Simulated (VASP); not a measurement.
A convergence study with VASP on Ga (atoms displaced from the space group 64 structure): one setting is varied, all else stays as given below, so the limit is that of these other settings. The cell's lengths are 1 % over those of the tabulated start and one atom is moved, so it is off equilibrium.

```
Ga
1.0
    2.28260    -3.86830     0.00000
    2.28260     3.86830     0.00000
    0.00000     0.00000     4.57530
Ga
4
Direct
  0.15490   0.84510   0.91900
  0.34510   0.65490   0.41900
  0.65490   0.34510   0.58100
  0.85837   0.16817   0.08100
```

The numbers are results of PBE GGA, VASP's PBE PAW potentials (set 64) (plane waves; VASP), not measurements. The tightest run used: 850 eV cut-off, 9×9×8 Γ-centred mesh, first-order Methfessel-Paxton smearing of 0.10 eV, potentials Ga_d.

| setting | E (eV/atom) | pressure (GPa) | largest force (eV/Å) | plane waves |
|---|---|---|---|---|
| ENCUT = 150 | 4.5584 | -465.76 | 1.731 | 350 |
| ENCUT = 200 | -2.4504 | -63.93 | 0.215 | 532 |
| ENCUT = 250 | -2.8850 | -6.87 | 0.192 | 744 |
| ENCUT = 300 | -2.9035 | 0.27 | 0.190 | 967 |
| ENCUT = 350 | -2.9023 | 0.10 | 0.190 | 1218 |
| ENCUT = 400 | -2.9016 | -0.01 | 0.190 | 1509 |
| ENCUT = 450 | -2.9022 | 0.19 | 0.191 | 1770 |

**Question.** These are the cheaper rows. Estimate the results at ENCUT = 850, and how far the last row shown lies from them.

**Answer.** 
```json
[
 {"quantity": "E (eV/atom)", "tightest run": "-2.9026", "last row shown is off by": "0.0004"},
 {"quantity": "pressure (GPa)", "tightest run": "0.38", "last row shown is off by": "-0.18"},
 {"quantity": "largest force (eV/Å)", "tightest run": "0.191", "last row shown is off by": "0.000"}
]
```

Left out are rungs that failed or repeat a setting and relaxations that didn't move; long series are thinned to 24 rows.

The compound is Ga in the alpha structure. The cell was not relaxed at this level, it is distorted from the ideal structure.
